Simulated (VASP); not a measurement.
Crystal: Ga2PN.

```xyz
4
Lattice="1.7850 1.0306 5.8333 -1.7850 1.0306 5.8333 0.0000 -2.0611 5.8333" Properties=species:S:1:pos:R:3 pbc="T T T"
Ga    0.0000    0.0000    6.7900
Ga    0.0000    0.0000   15.2250
P     0.0000    0.0000    0.0000
N     0.0000    0.0000    8.7500
```

The cell was built by a generator and needn't be a form met in nature.

- Program: VASP 6.6.1
- Task: relaxation of cell and atoms
- Functional: PBE
- Potentials or basis: VASP PAW PBE potentials, release 64 (Ga_d, P, N)
- Cutoff: 520 eV
- k mesh: 5 × 5 × 5
- Occupations: gaussian, width 0.15 eV
- Spin: no spin polarisation

At the start: pressure 1.3 GPa; volume 16.10 Å³/atom.

Where does the relaxation end?

Over 5 steps the energy falls by 13.1 meV/atom and the volume is 16.22 Å³/atom (+0.8 %); space group R3m (No. 160, to 0.05 Å).

Step by step:
| step | energy change (eV) | largest force (eV/Å) | pressure (GPa) | volume (Å³) |
| --- | --- | --- | --- | --- |
| 1 | 0.0000 | 1.1831 | 1.26 | 64.38 |
| 2 | -0.0443 | 0.3124 | -0.47 | 65.56 |
| 3 | -0.0458 | 0.3849 | -0.45 | 65.37 |
| 4 | -0.0458 | 0.3138 | -0.71 | 65.41 |
| 5 | -0.0524 | 0.0768 | -0.16 | 64.90 |

Final structure:
```
Ga P N
1.0
     1.78265    1.02921    5.89539
    -1.78265    1.02921    5.89539
     0.00000   -2.05843    5.89539
Ga P N
2 1 1
Direct
  0.38959 0.38959 0.38959
  0.86643 0.86643 0.86643
  0.00105 0.00105 0.00105
  0.50093 0.50093 0.50093
```

Caveat: the k mesh is coarse (spacing up to 0.41 Å⁻¹), so the values aren't converged; the relaxation stopped at a loose force limit of 0.08 eV/Å, so its end isn't a converged minimum.

The PBE cell relaxation behind this (4 atoms in its input) took 36 s of wall time on 2 MPI ranks of Intel Xeon Platinum 8375C (Ice Lake). The command was `mpirun -np 2 vasp_std > vasp.out`. The host was shared with other jobs.
